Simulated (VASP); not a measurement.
Calculation: PBEsol GGA, VASP's PBE PAW potentials (set 64) (plane waves; VASP).

A VASP calculation is set up with these files.

**KPOINTS**
```
Automatic mesh
0
Gamma
8 8 8
0 0 0
```

**INCAR**
```
SYSTEM = PbTe
PREC = Accurate; ENCUT = 480; LREAL = F
LASPH = T
EDIFF = 1E-7; NELM = 100; ALGO = Normal
LMAXMIX = 4
ISMEAR = 0; SIGMA = 0.05
GGA = PS
ISIF = 2
LWAVE = F; LCHARG = F
```

File POSCAR:
```
PbTe
1
    0.0000000000     3.2206376903     3.2206376903
    3.2206376903    -0.0000000000     3.2206376903
    3.2206376903     3.2206376903     0.0000000000
Te Pb
1 1
Direct
  0.5077624379   0.4922375621   0.5077624379
  0.0000000000   0.0000000000   0.0000000000
```

POTCAR, in this order: Te Pb_d (PBE.64 set). Program: vasp_std.

The resulting files:

### OSZICAR
```
       N       E                     dE             d eps       ncg     rms          rms(c)
DAV:   1     0.145678465023E+03    0.14568E+03   -0.89282E+03  1652   0.131E+03
DAV:   2     0.239887929231E+01   -0.14328E+03   -0.14030E+03  1694   0.326E+02
DAV:   3    -0.811611145711E+01   -0.10515E+02   -0.10383E+02  2234   0.949E+01
DAV:   4    -0.836714976723E+01   -0.25104E+00   -0.25094E+00  1940   0.178E+01
DAV:   5    -0.837490350998E+01   -0.77537E-02   -0.77536E-02  2274   0.269E+00    0.344E+00
DAV:   6    -0.826387903592E+01    0.11102E+00   -0.25783E-01  2266   0.450E+00    0.214E+00
DAV:   7    -0.825814673974E+01    0.57323E-02   -0.75762E-02  2114   0.171E+00    0.882E-01
DAV:   8    -0.825839994757E+01   -0.25321E-03   -0.84556E-03  2006   0.109E+00    0.127E-01
DAV:   9    -0.825835190204E+01    0.48046E-04   -0.95111E-04  2362   0.353E-01    0.397E-02
DAV:  10    -0.825835759947E+01   -0.56974E-05   -0.80883E-05  1852   0.865E-02    0.228E-02
DAV:  11    -0.825836006106E+01   -0.24616E-05   -0.18919E-05  2042   0.348E-02    0.106E-02
DAV:  12    -0.825836000741E+01    0.53650E-07   -0.13283E-06  1982   0.998E-03    0.626E-03
DAV:  13    -0.825835984140E+01    0.16601E-06   -0.86692E-08  1282   0.235E-03    0.266E-03
DAV:  14    -0.825835987684E+01   -0.35441E-07   -0.13934E-07  1108   0.398E-03
   1 F= -.82583599E+01 E0= -.82583599E+01  d E =-.189503E-10
```

File OUTCAR:
```
------------------------ aborting loop because EDIFF is reached ----------------------------------------
  FORCE on cell =-STRESS in cart. coord.  units (eV):
  Direction    XX          YY          ZZ          XY          YZ          ZX
  --------------------------------------------------------------------------------------
  Total        0.0124435      0.0527383      0.0124435      0.0000000      0.0000000      0.0000000
  in kB        0.2983994      1.2646812      0.2983994      0.0000000      0.0000000      0.0000000
  external PRESSURE =       0.6204933 kB  Pullay stress =       0.0000000 kB
  volume of cell :       66.81
      direct lattice vectors                 reciprocal lattice vectors
     0.000000000  3.220637690  3.220637690    -0.155248758  0.155248758  0.155248758
     3.220637690  0.000000000  3.220637690     0.155248758 -0.155248758  0.155248758
     3.220637690  3.220637690  0.000000000     0.155248758  0.155248758 -0.155248758
 POSITION                                       TOTAL-FORCE (eV/Angst)
 -----------------------------------------------------------------------------------
      3.22064      3.27064      3.22064         0.000000     -0.027600      0.000000
      0.00000      0.00000      0.00000         0.000000      0.027600      0.000000
 -----------------------------------------------------------------------------------
    total drift:                                0.000000      0.000054      0.000000
  FREE ENERGIE OF THE ION-ELECTRON SYSTEM (eV)
  ---------------------------------------------------
  free  energy   TOTEN  =        -8.2583598768 eV

  energy  without entropy=       -8.2583598768  energy(sigma->0) =       -8.25835988
```
(Selected blocks of OUTCAR.)

OUTCAR:
```
 val. band max:        5.5794209141   @ k =   0.5000   0.0000   0.0000

 cond. band min:       6.2433400815   @ k =   0.5000   0.0000   0.0000


 Fermi energy:         5.7810956018

 k-point     1 :       0.0000    0.0000    0.0000
  band No.  band energies     occupation
      1     -11.0586      2.00000
      2     -11.0585      2.00000
      3     -11.0469      2.00000
      4     -11.0465      2.00000
      5     -11.0465      2.00000
      6      -6.5317      2.00000
      7      -0.0028      2.00000
      8       4.2104      2.00000
      9       4.2167      2.00000
     10       4.2167      2.00000
     11       9.6386      0.00000
     12       9.6386      0.00000
     13       9.6578      0.00000
     14      11.3246      0.00000

 k-point     2 :       0.1250    0.0000    0.0000
  band No.  band energies     occupation
      1     -11.0604      2.00000
      2     -11.0604      2.00000
      3     -11.0462      2.00000
      4     -11.0444      2.00000
      5     -11.0442      2.00000
      6      -6.3956      2.00000
      7      -0.4524      2.00000
      8       4.2514      2.00000
      9       4.2565      2.00000
     10       4.4650      2.00000
     11       8.8431      0.00000
     12       9.0395      0.00000
     13       9.0565      0.00000
     14      11.1331      0.00000

 k-point     3 :       0.2500    0.0000    0.0000
  band No.  band energies     occupation
      1     -11.0660      2.00000
      2     -11.0659      2.00000
      3     -11.0454      2.00000
      4     -11.0380      2.00000
      5     -11.0378      2.00000
      6      -6.0035      2.00000
      7      -1.4555      2.00000
      8       4.3748      2.00000
      9       4.3810      2.00000
     10       4.9176      2.00000
     11       7.6512      0.00000
     12       8.0029      0.00000
     13       8.0154      0.00000
     14      11.4403      0.00000

 k-point     4 :       0.3750    0.0000    0.0000
  band No.  band energies     occupation
...
```

Unless said otherwise, spin-orbit coupling is left out, though it shifts the bands of the heavy elements here.

The compound is PbTe in the rock salt structure. This cell was strained or had an atom moved on purpose.
